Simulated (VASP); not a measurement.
Output of a VASP run:

**OUTCAR**
```
 ion  position               nearest neighbor table
   1  0.833  0.833  0.000-   3 2.30   4 2.30   5 2.30   6 2.30   7 2.30   8 2.30   2 3.36
   2  0.167  0.167  0.000-   3 2.30   4 2.30   7 2.30   8 2.30   5 2.30   6 2.30   1 3.36
   3  0.780  0.220  0.769-   1 2.30   2 2.30
   4  0.220  0.780  0.231-   1 2.30   2 2.30
   5  0.425  0.928  0.770-   1 2.30   2 2.30
   6  0.928  0.425  0.230-   1 2.30   2 2.30
   7  0.575  0.072  0.230-   2 2.30   1 2.30
   8  0.072  0.575  0.770-   2 2.30   1 2.30
  LATTYP: Found a base centered monoclinic cell.
 ALAT       =     5.8334639370
 B/A-ratio  =     1.7297881559
 C/A-ratio  =     1.0335922406
 COS(beta)  =    -0.3142632350
 Subroutine PRICEL returns:
 Original cell was already a primitive cell.
 Subroutine GETGRP returns: Found  4 space group operations
The static configuration has the point symmetry C_2h.
The dynamic configuration has the point symmetry C_2h.
 Subroutine INISYM returns: Found  4 space group operations
 Subroutine IBZKPT returns following result:
 Found     24 irreducible k-points:

 Following reciprocal coordinates:
            Coordinates               Weight
  0.000000  0.000000  0.000000      1.000000
  0.250000 -0.000000  0.000000      4.000000
  0.500000 -0.000000  0.000000      2.000000
  0.250000  0.250000  0.000000      2.000000
  0.500000  0.250000  0.000000      4.000000
 -0.250000  0.250000  0.000000      2.000000
  0.500000  0.500000  0.000000      1.000000
  0.000000  0.000000  0.250000      2.000000
  0.250000  0.000000  0.250000      4.000000
  0.500000 -0.000000  0.250000      4.000000
 -0.250000  0.000000  0.250000      4.000000
  0.250000  0.250000  0.250000      4.000000
  0.500000  0.250000  0.250000      4.000000
 -0.250000  0.250000  0.250000      2.000000
  0.250000  0.500000  0.250000      4.000000
  0.500000  0.500000  0.250000      2.000000
  0.250000 -0.250000  0.250000      2.000000
  0.000000  0.000000  0.500000      1.000000
  0.250000 -0.000000  0.500000      4.000000
  0.500000  0.000000  0.500000      2.000000
  0.250000  0.250000  0.500000      2.000000
  0.500000  0.250000  0.500000      4.000000
 -0.250000  0.250000  0.500000      2.000000
  0.500000  0.500000  0.500000      1.000000
   k-points           NKPTS =     24   k-points in BZ     NKDIM =     24   number of bands    NBANDS=     29
   number of dos      NEDOS =    301   number of ions     NIONS =      8
   total plane-waves  NPLWV =  64000
   dimension x,y,z NGX =    40 NGY =   40 NGZ =   40
   dimension x,y,z NGXF=    80 NGYF=   80 NGZF=   80
   ions per type =               2   6
   PREC   = accura    normal or accurate (medium, high low for compatibility)
   ISTART =      0    job   : 0-new  1-cont  2-samecut
   ICHARG =      2    charge: 1-file 2-atom 10-const
   ISPIN  =      1    spin polarized calculation?
   LNONCOLLINEAR =      F non collinear calculations
   LSORBIT =      F    spin-orbit coupling
   INIWAV =      1    electr: 0-lowe 1-rand  2-diag
   ENCUT  =  400.0 eV  29.40 Ry    5.42 a.u.   9.50  9.50  9.83*2*pi/ulx,y,z
   NELM   =    100;   NELMIN=  2; NELMDL= -5     # of ELM steps
   EDIFF  = 0.1E-05   stopping-criterion for ELM
   LREAL  =      F    real-space projection
   NLSPLINE    = F    spline interpolate recip. space projectors
   LMAXMIX     =    2 max onsite mixed and CHGCAR
   VOSKOWN=      0    Vosko Wilk Nusair interpolation
   EDIFFG = -.2E-01   stopping-criterion for IOM
   NSW    =     60    number of steps for IOM
   NBLOCK =      1;   KBLOCK =     60    inner block; outer block
   IBRION =      2    ionic relax: 0-MD 1-quasi-New 2-CG
   NFREE  =      1    steps in history (QN), initial steepest desc. (CG)
   ISIF   =      3    stress and relaxation
   ISYM   =      2    0-nonsym 1-usesym 2-fastsym
   TEIN   =    0.0    initial temperature
   TEBEG  =    0.0;   TEEND  =   0.0 temperature during run
   SMASS  =  -3.00    Nose mass-parameter (am)
   PSTRESS=    0.0 pullay stress
...
```

File OSZICAR:
```
...
DAV:   2    -0.344951092524E+02    0.17077E-02   -0.11890E-02  1622   0.625E-01    0.134E-01
DAV:   3    -0.344944404286E+02    0.66882E-03   -0.99077E-04  1602   0.162E-01    0.801E-02
DAV:   4    -0.344943185895E+02    0.12184E-03   -0.34194E-04  1622   0.925E-02    0.372E-02
DAV:   5    -0.344943120171E+02    0.65724E-05   -0.25015E-05  1607   0.296E-02    0.106E-02
DAV:   6    -0.344943114261E+02    0.59093E-06   -0.33434E-06  1363   0.943E-03
   5 F= -.34494311E+02 E0= -.34494311E+02  d E =-.619433E-03
       N       E                     dE             d eps       ncg     rms          rms(c)
DAV:   1    -0.344945233986E+02   -0.21138E-03   -0.27012E-02  1402   0.767E-01    0.995E-02
DAV:   2    -0.344945693304E+02   -0.45932E-04   -0.12959E-03  1587   0.210E-01    0.400E-02
DAV:   3    -0.344945421764E+02    0.27154E-04   -0.24179E-05  1622   0.324E-02    0.280E-02
DAV:   4    -0.344945267209E+02    0.15455E-04   -0.65971E-05  1597   0.414E-02    0.110E-02
DAV:   5    -0.344945268766E+02   -0.15572E-06   -0.88486E-06  1582   0.172E-02
   6 F= -.34494527E+02 E0= -.34494527E+02  d E =-.215450E-03
       N       E                     dE             d eps       ncg     rms          rms(c)
DAV:   1    -0.344948991573E+02   -0.37244E-03   -0.24383E-01  1392   0.230E+00    0.298E-01
DAV:   2    -0.344953144147E+02   -0.41526E-03   -0.11723E-02  1587   0.630E-01    0.121E-01
DAV:   3    -0.344950702492E+02    0.24417E-03   -0.21827E-04  1622   0.974E-02    0.844E-02
DAV:   4    -0.344949319295E+02    0.13832E-03   -0.58733E-04  1592   0.124E-01    0.327E-02
DAV:   5    -0.344949333350E+02   -0.14055E-05   -0.78907E-05  1582   0.514E-02    0.132E-02
DAV:   6    -0.344949312567E+02    0.20783E-05   -0.88282E-06  1622   0.156E-02    0.672E-03
DAV:   7    -0.344949312429E+02    0.13794E-07   -0.12998E-06   996   0.636E-03
   7 F= -.34494931E+02 E0= -.34494931E+02  d E =-.619817E-03
       N       E                     dE             d eps       ncg     rms          rms(c)
DAV:   1    -0.344945561031E+02    0.37515E-03   -0.97439E-01  1392   0.460E+00    0.589E-01
DAV:   2    -0.344961815590E+02   -0.16255E-02   -0.46825E-02  1577   0.126E+00    0.242E-01
DAV:   3    -0.344952048542E+02    0.97670E-03   -0.87438E-04  1627   0.195E-01    0.169E-01
DAV:   4    -0.344946579391E+02    0.54692E-03   -0.23241E-03  1582   0.247E-01    0.647E-02
DAV:   5    -0.344946633937E+02   -0.54546E-05   -0.31483E-04  1567   0.103E-01    0.265E-02
DAV:   6    -0.344946553869E+02    0.80068E-05   -0.32248E-05  1622   0.298E-02    0.137E-02
DAV:   7    -0.344946552956E+02    0.91292E-07   -0.50414E-06  1602   0.120E-02
   8 F= -.34494655E+02 E0= -.34494655E+02  d E =-.343869E-03
       N       E                     dE             d eps       ncg     rms          rms(c)
DAV:   1    -0.344949246468E+02   -0.26926E-03   -0.43774E-01  1392   0.309E+00    0.403E-01
DAV:   2    -0.344956882311E+02   -0.76358E-03   -0.21042E-02  1577   0.845E-01    0.162E-01
DAV:   3    -0.344952537007E+02    0.43453E-03   -0.38741E-04  1622   0.130E-01    0.114E-01
DAV:   4    -0.344950027644E+02    0.25094E-03   -0.10502E-03  1587   0.166E-01    0.441E-02
DAV:   5    -0.344950053254E+02   -0.25610E-05   -0.13892E-04  1572   0.681E-02    0.173E-02
DAV:   6    -0.344950015517E+02    0.37737E-05   -0.17879E-05  1622   0.222E-02    0.863E-03
DAV:   7    -0.344950015535E+02   -0.17517E-08   -0.29001E-06  1237   0.938E-03
   9 F= -.34495002E+02 E0= -.34495002E+02  d E =-.690127E-03
```

### OUTCAR
```
------------------------ aborting loop because EDIFF is reached ----------------------------------------
  FORCE on cell =-STRESS in cart. coord.  units (eV):
  Direction    XX          YY          ZZ          XY          YZ          ZX
  --------------------------------------------------------------------------------------
  Total       -0.0673193     -0.0857870      0.0550169      0.0000000     -0.0146047      0.0000000
  in kB       -0.6433739     -0.8198708      0.5257992      0.0000000     -0.1395776      0.0000000
  external PRESSURE =      -0.3124819 kB  Pullay stress =       0.0000000 kB
  volume of cell :      167.64
      direct lattice vectors                 reciprocal lattice vectors
     5.060445060  2.922321140 -0.001400653     0.098805539  0.171069382 -0.057349888
     5.060445060 -2.922321140  0.001400653     0.098805539 -0.171069382  0.057349888
     0.000000000 -1.899897852 -5.667218575     0.000000000 -0.000084560 -0.176425054
  FREE ENERGIE OF THE ION-ELECTRON SYSTEM (eV)
  ---------------------------------------------------
  free  energy   TOTEN  =       -34.4950015535 eV

  energy  without entropy=      -34.4950015535  energy(sigma->0) =      -34.49500155

 reached required accuracy - stopping structural energy minimisation
```
(Selected blocks of OUTCAR.)

File POSCAR:
```
AlCl3
1
    5.0453284131     2.9167317656    -0.0010879661
    5.0453284131    -2.9167317656     0.0010879661
    0.0000000000    -1.8969609464    -5.7232404823
Al Cl
2 6
Direct
  0.8334187740   0.8334187740   0.0000000000
  0.1665812260   0.1665812260   0.0000000000
  0.7800814542   0.2199185458   0.7693733893
  0.2199185458   0.7800814542   0.2306266107
  0.4254747390   0.9282190160   0.7701190435
  0.9282190160   0.4254747390   0.2298809565
  0.5745252610   0.0717809840   0.2298809565
  0.0717809840   0.5745252610   0.7701190435
```

### Question
Reconstruct the remaining input files.

### Answer
One answer among several that fit: the input of the run itself, LDA (Ceperley-Alder, Perdew-Zunger), plane waves, VASP's LDA PAW potentials (set 64).

KPOINTS:
```
Automatic mesh
0
Gamma
4 4 4
0 0 0
```

INCAR:
```
LWAVE  =  .FALSE.
NSW  =  60   # most ionic steps
SYSTEM  =  AlCl3
EDIFF  =  1E-6
NELM  =  100   # most electronic steps
IBRION  =  2   # conjugate gradients
LASPH  =  .TRUE.
ENCUT  =  400
ISMEAR  =  0   # Gaussian
ISIF  =  3   # ions, shape and volume
LCHARG  =  .FALSE.
LREAL  =  .FALSE.   # projection in real space or not
PREC  =  Accurate
ALGO  =  Normal   # blocked Davidson
EDIFFG  =  -0.02
SIGMA  =  0.05   # width (eV)
```

POTCAR, in this order: Al Cl (LDA.64 set). Program: vasp_std.

The compound is AlCl3 in the sg12 structure. This run relaxes it. Symmetry was kept, so distortions that lower it aren't found. The start is the result of an earlier pass.
